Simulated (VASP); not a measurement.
# C₂F₄: screened Coulomb integrals of an active space by constrained RPA

C₂F₄, molecule in box, 6 atoms in the cell.

| Functional | Screened Coulomb integral, mean over all pairs of target states (eV) | Bare Coulomb integral, mean over all pairs (eV) | Screened exchange between different states, mean (eV) | Bare exchange between different states, mean (eV) | Time (s) |
|---|---|---|---|---|---|
| LDA | 6.09 | 7.25 | 0.08 | 0.11 | 677 |
| PBE | 6.02 | 7.16 | 0.06 | 0.09 | 588 |
| r2SCAN | 6.08 | 7.14 | 0.07 | 0.09 | 1020 |
| PBE0 | 6.14 | 7.06 | 0.05 | 0.07 | 752 |
| HSE06 | 6.10 | 7.10 | 0.05 | 0.07 | 788 |

Limits: the cutoff lies under the usual one of these potentials, so the numbers hold a basis-set error; state 2 reaches far out, so the box's size bears on the integrals with it; the molecule sits in a small periodic box, and no larger one was tried.

## Input of the first row

INCAR.step1:
```
SYSTEM = CF2
ENCUT = 420
PREC = Accurate
ISMEAR = -1
SIGMA = 0.02
LASPH = .True.
EDIFF = 1E-7
GGA = CA
ALGO = Normal
NELM = 150
LWAVE = .True.
LCHARG = .False.
```

INCAR.step2, as INCAR.step1 but for:
```
- ALGO = Normal
- NELM = 150
+ ALGO = Exact
+ NELM = 1
+ NBANDS = 138
+ LOPTICS = .True.
```

INCAR.step3:
```
SYSTEM = CF2
ENCUT = 420
PREC = Accurate
ISMEAR = -1
SIGMA = 0.02
LASPH = .True.
GGA = CA
ALGO = CRPA
NBANDS = 140
ENCUTGW = 90
PRECFOCK = Fast
LOCALIZED_BASIS = BLOCH
LWAVE = .False.
LCHARG = .False.
NCRPA_BANDS = 18 19
NTARGET_STATES = 18 19
```

KPOINTS:
```
k-points
0
Gamma
  1 1 1
```

POSCAR:
```
CF2
1.0
    7.3200000000      0.0000000000      0.0000000000
    0.0000000000      8.0200000000      0.0000000000
    0.0000000000      0.0000000000      6.6800000000
F C
4 2
Direct
    0.6587704900      0.3598690800      0.3951571900
    0.4529371600      0.3117269300      0.6257410200
    0.5470628500      0.6882730700      0.3742589800
    0.3412295100      0.6401184600      0.6048278400
    0.5267076600      0.4215025000      0.5049925200
    0.4733060200      0.5784850500      0.4949925100
```

Commands (each step's output is kept before the next begins):
```
cat potpaw_LDA.64/F_GW/POTCAR potpaw_LDA.64/C_GW/POTCAR > POTCAR
cp INCAR.step1 INCAR
mpirun -np 4 vasp_std > vasp.out
cp INCAR.step2 INCAR
mpirun -np 4 vasp_std > vasp.out
cp INCAR.step3 INCAR
mpirun -np 4 vasp_std > vasp.out
```

Changes of the last row against the first:
```
(all steps)
- GGA = CA
+ GGA = PE
+ LHFCALC = True
+ HFSCREEN = 0.2
- cat potpaw_LDA.64/F_GW/POTCAR potpaw_LDA.64/C_GW/POTCAR > POTCAR
+ cat potpaw_PBE.64/F_GW/POTCAR potpaw_PBE.64/C_GW/POTCAR > POTCAR
```

VASP 6.6.1 took 677 s on 4 cores (Intel Xeon Platinum 8259CL @ 2.50GHz (Skylake/Cascade Lake)), a shared host.
